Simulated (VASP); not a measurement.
Output of a VASP run:

OUTCAR:
```
 ion  position               nearest neighbor table
   1  0.667  0.333  0.500-   2 2.53   3 2.53   2 2.53   3 2.53   2 2.53   3 2.53
   2  0.333  0.667  0.414-   1 2.53   1 2.53   1 2.53
   3  0.333  0.667  0.586-   1 2.53   1 2.53   1 2.53
  LATTYP: Found a hexagonal cell.
 ALAT       =     3.3208727999
 C/A-ratio  =     5.8045293683
 Subroutine PRICEL returns:
 Original cell was already a primitive cell.
 Subroutine GETGRP returns: Found 12 space group operations
The static configuration has the point symmetry D_3h.
The dynamic configuration has the point symmetry D_3h.
 Subroutine INISYM returns: Found 12 space group operations
 Subroutine IBZKPT returns following result:
 Found     12 irreducible k-points:

 Following reciprocal coordinates:
            Coordinates               Weight
  0.000000  0.000000  0.000000      1.000000
  0.111111  0.000000  0.000000      6.000000
  0.222222  0.000000  0.000000      6.000000
  0.333333  0.000000  0.000000      6.000000
  0.444444  0.000000  0.000000      6.000000
  0.111111  0.111111  0.000000      6.000000
  0.222222  0.111111  0.000000     12.000000
  0.333333  0.111111  0.000000     12.000000
  0.444444  0.111111  0.000000      6.000000
  0.222222  0.222222  0.000000      6.000000
  0.333333  0.222222  0.000000     12.000000
  0.333333  0.333333  0.000000      2.000000
   k-points           NKPTS =     12   k-points in BZ     NKDIM =     12   number of bands    NBANDS=     17
   number of dos      NEDOS =    601   number of ions     NIONS =      3
   total plane-waves  NPLWV =  72576
   dimension x,y,z NGX =    24 NGY =   24 NGZ =  126
   dimension x,y,z NGXF=    48 NGYF=   48 NGZF=  252
   ions per type =               1   2
   PREC   = accura    normal or accurate (medium, high low for compatibility)
   ISTART =      0    job   : 0-new  1-cont  2-samecut
   ICHARG =      2    charge: 1-file 2-atom 10-const
   ISPIN  =      1    spin polarized calculation?
   LNONCOLLINEAR =      F non collinear calculations
   LSORBIT =      F    spin-orbit coupling
   INIWAV =      1    electr: 0-lowe 1-rand  2-diag
   ENCUT  =  400.0 eV  29.40 Ry    5.42 a.u.   5.42  5.42 31.43*2*pi/ulx,y,z
   NELM   =    100;   NELMIN=  2; NELMDL= -5     # of ELM steps
   EDIFF  = 0.1E-06   stopping-criterion for ELM
   LREAL  =      F    real-space projection
   NLSPLINE    = F    spline interpolate recip. space projectors
   LMAXMIX     =    4 max onsite mixed and CHGCAR
   VOSKOWN=      0    Vosko Wilk Nusair interpolation
   EDIFFG = 0.1E-05   stopping-criterion for IOM
   NSW    =      0    number of steps for IOM
   NBLOCK =      1;   KBLOCK =      1    inner block; outer block
   IBRION =     -1    ionic relax: 0-MD 1-quasi-New 2-CG
   NFREE  =      0    steps in history (QN), initial steepest desc. (CG)
   ISIF   =      2    stress and relaxation
   ISYM   =      2    0-nonsym 1-usesym 2-fastsym
   TEIN   =    0.0    initial temperature
   TEBEG  =    0.0;   TEEND  =   0.0 temperature during run
   SMASS  =  -3.00    Nose mass-parameter (am)
   PSTRESS=    0.0 pullay stress
   NELECT =      26.0000    total number of electrons
   EFERMI =   0.00;   METHOD = LEGACY
   ISMEAR =    -5;   SIGMA  =   0.20  broadening in eV -4-tet -1-fermi 0-gaus
   IALGO  =     38    algorithm
   LDIAG  =      T    sub-space diagonalisation (order eigenvalues)
   IMIX   =      4    mixing-type and parameters
     AMIX     =   0.40;   BMIX     =  1.00
     AMIX_MAG =   1.60;   BMIX_MAG =  1.00
     AMIN     =   0.10
   METAGGA = R2SCAN    functional components
   VOSKOWN =     0    Vosko Wilk Nusair interpolation
   LHFCALC =     F    Hartree Fock is set to
   LHFONE  =     F    Hartree Fock one center treatment
   AEXX    =    0.0000 exact exchange contribution
   IVDW    =     0    specifies the selected vdW correction
   LEPSILON=     F    determine dielectric tensor
   LRPA    =     F    only Hartree local field effects (RPA)
  energy-cutoff  :      400.00
  volume of cell :      184.10
...
```

### OSZICAR
```
...
DAV:  35    -0.568977679187E+02   -0.13862E-04   -0.77696E-06   444   0.208E-02    0.121E-01
DAV:  36    -0.568994777258E+02   -0.17098E-02   -0.90202E-04   408   0.181E-01    0.150E-01
DAV:  37    -0.569000717284E+02   -0.59400E-03   -0.17842E-04   408   0.885E-02    0.148E-01
DAV:  38    -0.569002530589E+02   -0.18133E-03   -0.71085E-04   473   0.184E-01    0.143E-01
DAV:  39    -0.569003676207E+02   -0.11456E-03   -0.18187E-04   408   0.115E-01    0.125E-01
DAV:  40    -0.569002481620E+02    0.11946E-03   -0.42000E-04   408   0.148E-01    0.862E-02
DAV:  41    -0.569005059174E+02   -0.25776E-03   -0.25499E-04   408   0.114E-01    0.781E-02
DAV:  42    -0.569027052541E+02   -0.21993E-02   -0.29396E-03   408   0.441E-01    0.401E-02
DAV:  43    -0.569030309797E+02   -0.32573E-03   -0.71997E-05   529   0.626E-02    0.462E-02
DAV:  44    -0.569029428745E+02    0.88105E-04   -0.20537E-06   445   0.156E-02    0.463E-02
DAV:  45    -0.569023797152E+02    0.56316E-03   -0.16835E-04   408   0.128E-01    0.477E-02
DAV:  46    -0.569018031567E+02    0.57656E-03   -0.16669E-04   456   0.131E-01    0.440E-02
DAV:  47    -0.569019338080E+02   -0.13065E-03   -0.20358E-05   414   0.463E-02    0.345E-02
DAV:  48    -0.569003563524E+02    0.15775E-02   -0.13850E-03   408   0.370E-01    0.260E-02
DAV:  49    -0.569004131434E+02   -0.56791E-04   -0.20909E-05   530   0.401E-02    0.237E-02
DAV:  50    -0.569002461644E+02    0.16698E-03   -0.12734E-04   408   0.120E-01    0.219E-02
DAV:  51    -0.569003685570E+02   -0.12239E-03   -0.53547E-05   408   0.757E-02    0.183E-02
DAV:  52    -0.569002783959E+02    0.90161E-04   -0.42544E-04   408   0.212E-01    0.141E-02
DAV:  53    -0.569003129808E+02   -0.34585E-04   -0.82763E-06   444   0.319E-02    0.128E-02
DAV:  54    -0.569004832233E+02   -0.17024E-03   -0.23300E-04   408   0.126E-01    0.118E-02
DAV:  55    -0.569005107749E+02   -0.27552E-04   -0.22509E-05   502   0.376E-02    0.103E-02
DAV:  56    -0.569004137172E+02    0.97058E-04   -0.62404E-05   472   0.555E-02    0.123E-02
DAV:  57    -0.569005098435E+02   -0.96126E-04   -0.46385E-05   410   0.482E-02    0.888E-03
DAV:  58    -0.569004261628E+02    0.83681E-04   -0.43285E-05   408   0.465E-02    0.284E-03
DAV:  59    -0.569004756037E+02   -0.49441E-04   -0.69170E-06   408   0.209E-02    0.211E-03
DAV:  60    -0.569004626499E+02    0.12954E-04   -0.15688E-06   408   0.119E-02    0.184E-03
DAV:  61    -0.569004864747E+02   -0.23825E-04   -0.32389E-06   408   0.142E-02    0.122E-03
DAV:  62    -0.569004965362E+02   -0.10061E-04   -0.16978E-06   408   0.123E-02    0.121E-03
DAV:  63    -0.569005093587E+02   -0.12822E-04   -0.22759E-06   421   0.122E-02    0.101E-03
DAV:  64    -0.569005130784E+02   -0.37198E-05   -0.82039E-07   449   0.877E-03    0.632E-04
DAV:  65    -0.569005152577E+02   -0.21793E-05   -0.34271E-07   380   0.538E-03    0.484E-04
DAV:  66    -0.569005164399E+02   -0.11821E-05   -0.24003E-07   362   0.469E-03    0.342E-04
DAV:  67    -0.569005171966E+02   -0.75678E-06   -0.41170E-07   384   0.596E-03    0.282E-04
DAV:  68    -0.569005171210E+02    0.75613E-07   -0.45044E-07   411   0.670E-03
   1 F= -.56900517E+02 E0= -.56900517E+02  d E =0.000000E+00
       N       E                     dE             ncg
       N       E                     dE             ncg
       N       E                     dE             ncg
       N       E                     dE             ncg
       N       E                     dE             ncg
```

OUTCAR:
```
------------------------ aborting loop because EDIFF is reached ----------------------------------------
  FORCE on cell =-STRESS in cart. coord.  units (eV):
  Direction    XX          YY          ZZ          XY          YZ          ZX
  --------------------------------------------------------------------------------------
  Total       -0.1324357     -0.1324357     -0.1724159      0.0000000      0.0000000      0.0000000
  in kB       -1.1525537     -1.1525536     -1.5004912      0.0000000      0.0000000      0.0000000
  external PRESSURE =      -1.2685329 kB  Pullay stress =       0.0000000 kB
  volume of cell :      184.10
      direct lattice vectors                 reciprocal lattice vectors
     3.320872800  0.000000000  0.000000000     0.301125656  0.173854983  0.000000000
    -1.660436400  2.875960135  0.000000000     0.000000000  0.347709966  0.000000000
     0.000000000  0.000000000 19.276103695     0.000000000  0.000000000  0.051877704
 POSITION                                       TOTAL-FORCE (eV/Angst)
 -----------------------------------------------------------------------------------
      1.66044      0.95865      9.63805        -0.000000     -0.000000      0.000000
     -0.00000      1.91731      7.98214        -0.000000      0.000000      0.015953
     -0.00000      1.91731     11.29397         0.000000     -0.000000     -0.015953
 -----------------------------------------------------------------------------------
    total drift:                               -0.002058      0.001189      0.000000
  FREE ENERGIE OF THE ION-ELECTRON SYSTEM (eV)
  ---------------------------------------------------
  free  energy   TOTEN  =       -56.9005171210 eV

  energy  without entropy=      -56.9005171210  energy(sigma->0) =      -56.90051712

 total charge

# of ion       s       p       d       tot
------------------------------------------
    1        2.264   6.185   3.892  12.341
    2        1.476   2.379   0.062   3.916
    3        1.476   2.379   0.062   3.916
--------------------------------------------------
tot          5.215  10.942   4.016  20.173
```
(Selected blocks of OUTCAR.)

File POSCAR:
```
MoSe2
1
    3.3208727999    -0.0000000000    -0.0000000000
   -1.6604364000     2.8759601345     0.0000000000
    0.0000000000     0.0000000000    19.2761036954
Mo Se
1 2
Direct
  0.6666670000   0.3333330000   0.5000000000
  0.3333330000   0.6666670000   0.4140949093
  0.3333330000   0.6666670000   0.5859050907
```

Question: Write an INCAR and KPOINTS that could have produced this output.

Answer: Several could match; the one computed here: the input of the run itself, r2SCAN meta-GGA, plane waves, VASP's PBE PAW potentials (set 64).

File KPOINTS_OPT:
```
k-points along high-symmetry lines
20
Line-mode
Reciprocal
  0.000000   0.000000   0.000000 ! GAMMA
  0.500000   0.000000   0.000000 ! M

  0.500000   0.000000   0.000000 ! M
  0.333333   0.333333   0.000000 ! K

  0.333333   0.333333   0.000000 ! K
  0.000000   0.000000   0.000000 ! GAMMA
```

INCAR:
```
SYSTEM = MoSe2
PREC = Accurate; ENCUT = 400; LREAL = F
LASPH = T
EDIFF = 1E-7; NELM = 100; ALGO = Normal
LMAXMIX = 4; LMIXTAU = T
ISMEAR = -5
METAGGA = R2SCAN
ISIF = 2
LWAVE = F; LCHARG = F; LORBIT = 11
NEDOS = 601
```

**KPOINTS**
```
Automatic mesh
0
Gamma
9 9 1
0 0 0
```

POTCAR, in this order: Mo_sv Se (PBE.64 set). Program: vasp_std.

The cell holds a wide vacuum, so values per volume refer to the whole cell.

The cell is a sheet with vacuum, built from a generated structure.
